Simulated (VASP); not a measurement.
Wanted: the native input for a VASP 6.6.1 run.

```
Task                   : single point
Functional             : PBE
Potentials or basis    : VASP PAW PBE potentials, release 64 (W_sv, Au)
Cutoff                 : 520 eV
k mesh                 : 8 × 8 × 8
Occupations            : fermi-dirac, width 0.05 eV
Spin                   : no spin polarisation
Further INCAR settings : ALGO = Normal; EDIFF = 1e-07; NBANDS = 20
```

The structure of WAu lies in POSCAR:

```
WAu
1.0
    0.0000000000      2.7479792600      2.7479792600
    2.7479792600      0.0000000000      2.7479792600
    2.7479792600      2.7479792600      0.0000000000
W Au
1 1
Direct
    0.0000000000      0.0000000000      0.0000000000
    0.7500000000      0.7500000000      0.7500000000
```

The cell was built by a generator and needn't be a form met in nature.

These files were run (other wordings do the same):

INCAR

```
SYSTEM = WAu
PREC     = Accurate       ! precision mode
ENCUT    = 520            ! plane-wave cutoff, eV
EDIFF    = 1E-7           ! SCF threshold, eV
ISMEAR   = -1             ! smearing method
SIGMA    = 0.05           ! smearing width, eV
LREAL    = .FALSE.        ! projectors in reciprocal space
LASPH    = .TRUE.         ! aspherical terms in the spheres
NELM     = 80             ! most SCF steps
ALGO     = Normal         ! electronic algorithm
ISIF     = 2              ! what is computed and relaxed
LWAVE    = .FALSE.        ! write WAVECAR
LCHARG   = .FALSE.        ! write CHGCAR
GGA      = PE             ! functional
NBANDS   = 20             ! bands
```

KPOINTS

```
regular mesh
0
G
  8 8 8
  0 0 0
```

Potentials or basis: VASP PAW PBE potentials, release 64 (W_sv, Au).

Run with:

```console
$ cat potpaw_PBE.64/W_sv/POTCAR potpaw_PBE.64/Au/POTCAR > POTCAR
$ mpirun -np 1 vasp_std > vasp.out
```

Results of the run:

| Item | Value |
| --- | --- |
| Pressure | 33.1 GPa |
| Band gap on the k mesh | none (metal or under the smearing width) |

Caveat: the pressure on the cell as given is tens of GPa.

Wall time 28 s on 1 thread of Intel(R) Xeon(R) Platinum 8259CL CPU @ 2.50GHz (Skylake/Cascade Lake) (shared host), peak memory 0.18 GiB.
